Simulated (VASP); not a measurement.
These are PBE GGA, VASP's PBE PAW potentials (set 64) (plane waves; VASP) values and carry that method's errors.

VASP ran on this input.

POSCAR:
```
TiSe2
1
    3.5433350000     0.0000000000     0.0000000000
   -1.7716680000     3.0686190000     0.0000000000
    0.0000000000     0.0000000000    16.9400230000
Ti Se
1 2
Direct
  0.0000000000   0.0000000000   0.5000000000
  0.3333330000   0.6666670000   0.5867770000
  0.6666670000   0.3333330000   0.4132230000
```

KPOINTS:
```
K-points
0
Gamma
6 6 1
0 0 0
```

INCAR:
```
GGA=PE
LASPH=.TRUE.
NELM=100   # most electronic steps
LCHARG=.FALSE.
ISIF=2   # forces and stress, cell fixed
SIGMA=0.136   # width (eV)
PREC=Accurate
ENCUT=450   # plane-wave cut-off (eV)
LMAXMIX=4
LWAVE=.FALSE.
LREAL=.FALSE.
SYSTEM=TiSe2
ISMEAR=0
ALGO=Normal   # blocked Davidson
EDIFF=1E-6   # SCF stop (eV)
```

POTCAR, in this order: Ti_sv Se (PBE.64 set). Program: vasp_std.

Output

### OUTCAR
```
 ion  position               nearest neighbor table
   1  0.000  0.000  0.500-   2 2.52   3 2.52   3 2.52   2 2.52   3 2.52   2 2.52
   2  0.333  0.667  0.587-   1 2.52   1 2.52   1 2.52
   3  0.667  0.333  0.413-   1 2.52   1 2.52   1 2.52
  LATTYP: Found a hexagonal cell.
 ALAT       =     3.5433350000
 C/A-ratio  =     4.7808132734
 Subroutine PRICEL returns:
 Original cell was already a primitive cell.
 Subroutine GETGRP returns: Found 12 space group operations
The static configuration has the point symmetry D_3d.
The dynamic configuration has the point symmetry D_3d.
 Subroutine INISYM returns: Found 12 space group operations
 Subroutine IBZKPT returns following result:
 Found      7 irreducible k-points:

 Following reciprocal coordinates:
            Coordinates               Weight
  0.000000  0.000000  0.000000      1.000000
  0.166667  0.000000  0.000000      6.000000
  0.333333  0.000000  0.000000      6.000000
  0.500000  0.000000  0.000000      3.000000
  0.166667  0.166667  0.000000      6.000000
  0.333333  0.166667  0.000000     12.000000
  0.333333  0.333333  0.000000      2.000000
   k-points           NKPTS =      7   k-points in BZ     NKDIM =      7   number of bands    NBANDS=     16
   number of dos      NEDOS =    301   number of ions     NIONS =      3
   total plane-waves  NPLWV =  94080
   dimension x,y,z NGX =    28 NGY =   28 NGZ =  120
   dimension x,y,z NGXF=    56 NGYF=   56 NGZF=  240
   ions per type =               1   2
   PREC   = accura    normal or accurate (medium, high low for compatibility)
   ISTART =      0    job   : 0-new  1-cont  2-samecut
   ICHARG =      2    charge: 1-file 2-atom 10-const
   ISPIN  =      1    spin polarized calculation?
   LNONCOLLINEAR =      F non collinear calculations
   LSORBIT =      F    spin-orbit coupling
   INIWAV =      1    electr: 0-lowe 1-rand  2-diag
   ENCUT  =  450.0 eV  33.07 Ry    5.75 a.u.   6.13  6.13 29.30*2*pi/ulx,y,z
   NELM   =    100;   NELMIN=  2; NELMDL= -5     # of ELM steps
   EDIFF  = 0.1E-05   stopping-criterion for ELM
   LREAL  =      F    real-space projection
   NLSPLINE    = F    spline interpolate recip. space projectors
   LMAXMIX     =    4 max onsite mixed and CHGCAR
   VOSKOWN=      0    Vosko Wilk Nusair interpolation
   EDIFFG = 0.1E-04   stopping-criterion for IOM
   NSW    =      0    number of steps for IOM
   NBLOCK =      1;   KBLOCK =      1    inner block; outer block
   IBRION =     -1    ionic relax: 0-MD 1-quasi-New 2-CG
   NFREE  =      0    steps in history (QN), initial steepest desc. (CG)
   ISIF   =      2    stress and relaxation
   ISYM   =      2    0-nonsym 1-usesym 2-fastsym
   TEIN   =    0.0    initial temperature
   TEBEG  =    0.0;   TEEND  =   0.0 temperature during run
   SMASS  =  -3.00    Nose mass-parameter (am)
   PSTRESS=    0.0 pullay stress
   NELECT =      24.0000    total number of electrons
   EFERMI =   0.00;   METHOD = LEGACY
   ISMEAR =     0;   SIGMA  =   0.14  broadening in eV -4-tet -1-fermi 0-gaus
   IALGO  =     38    algorithm
   LDIAG  =      T    sub-space diagonalisation (order eigenvalues)
   IMIX   =      4    mixing-type and parameters
     AMIX     =   0.40;   BMIX     =  1.00
     AMIX_MAG =   1.60;   BMIX_MAG =  1.00
     AMIN     =   0.10
   GGA     = PE    functional components
   VOSKOWN =     0    Vosko Wilk Nusair interpolation
   LHFCALC =     F    Hartree Fock is set to
   LHFONE  =     F    Hartree Fock one center treatment
   AEXX    =    0.0000 exact exchange contribution
   IVDW    =     0    specifies the selected vdW correction
   LEPSILON=     F    determine dielectric tensor
   LRPA    =     F    only Hartree local field effects (RPA)
  energy-cutoff  :      450.00
  volume of cell :      184.19
...
```

### OSZICAR
```
       N       E                     dE             d eps       ncg     rms          rms(c)
DAV:   1     0.171068279501E+03    0.17107E+03   -0.10668E+04   264   0.111E+03
DAV:   2     0.114956095102E+01   -0.16992E+03   -0.16858E+03   288   0.286E+02
DAV:   3    -0.199769733075E+02   -0.21127E+02   -0.20999E+02   416   0.907E+01
DAV:   4    -0.210836661548E+02   -0.11067E+01   -0.11059E+01   288   0.195E+01
DAV:   5    -0.211845655013E+02   -0.10090E+00   -0.10090E+00   384   0.443E+00    0.129E+01
DAV:   6    -0.194818565318E+02    0.17027E+01   -0.41020E+01   296   0.488E+01    0.111E+01
DAV:   7    -0.186076021974E+02    0.87425E+00   -0.29337E+01   328   0.374E+01    0.566E+00
DAV:   8    -0.181694651804E+02    0.43814E+00   -0.52955E+00   280   0.175E+01    0.196E+00
DAV:   9    -0.181250047190E+02    0.44460E-01   -0.29678E-01   288   0.460E+00    0.680E-01
DAV:  10    -0.181219165844E+02    0.30881E-02   -0.37087E-02   288   0.133E+00    0.216E-01
DAV:  11    -0.181214794218E+02    0.43716E-03   -0.28831E-03   280   0.438E-01    0.125E-01
DAV:  12    -0.181210247469E+02    0.45467E-03   -0.16658E-03   304   0.270E-01    0.378E-02
DAV:  13    -0.181209079311E+02    0.11682E-03   -0.44846E-04   320   0.952E-02    0.212E-02
DAV:  14    -0.181209000835E+02    0.78476E-05   -0.16706E-04   232   0.689E-02    0.157E-02
DAV:  15    -0.181209757798E+02   -0.75696E-04   -0.47512E-05   280   0.451E-02    0.179E-02
DAV:  16    -0.181210356157E+02   -0.59836E-04   -0.93305E-05   312   0.639E-02    0.939E-03
DAV:  17    -0.181210787204E+02   -0.43105E-04   -0.12195E-05   280   0.232E-02    0.544E-03
DAV:  18    -0.181211406596E+02   -0.61939E-04   -0.58038E-06   216   0.101E-02    0.197E-03
DAV:  19    -0.181211686699E+02   -0.28010E-04   -0.23424E-06   216   0.488E-03    0.180E-03
DAV:  20    -0.181211773438E+02   -0.86738E-05   -0.83109E-07   184   0.264E-03    0.529E-04
DAV:  21    -0.181211795776E+02   -0.22338E-05   -0.15432E-07   168   0.122E-03    0.277E-04
DAV:  22    -0.181211798813E+02   -0.30370E-06   -0.20099E-08   112   0.573E-04
   1 F= -.18121180E+02 E0= -.18115370E+02  d E =-.116195E-01
```

### OUTCAR
```
------------------------ aborting loop because EDIFF is reached ----------------------------------------
  FORCE on cell =-STRESS in cart. coord.  units (eV):
  Direction    XX          YY          ZZ          XY          YZ          ZX
  --------------------------------------------------------------------------------------
  Total        1.1566919      1.1566925      2.6439286     -0.0000002      0.0000000     -0.0000000
  in kB       10.0614156     10.0614213     22.9980558     -0.0000016      0.0000000     -0.0000000
  external PRESSURE =      14.3736309 kB  Pullay stress =       0.0000000 kB
  volume of cell :      184.19
      direct lattice vectors                 reciprocal lattice vectors
     3.543335000  0.000000000  0.000000000     0.282219999  0.162939792  0.000000000
    -1.771668000  3.068619000  0.000000000     0.000000000  0.325879492  0.000000000
     0.000000000  0.000000000 16.940023000     0.000000000  0.000000000  0.059031797
  FREE ENERGIE OF THE ION-ELECTRON SYSTEM (eV)
  ---------------------------------------------------
  free  energy   TOTEN  =       -18.1211798813 eV

  energy  without entropy=      -18.1095604169  energy(sigma->0) =      -18.11537015
```
(Selected blocks of OUTCAR.)

The cell holds a wide vacuum, so values per volume refer to the whole cell.

The cell is a sheet with vacuum, built from a generated structure.
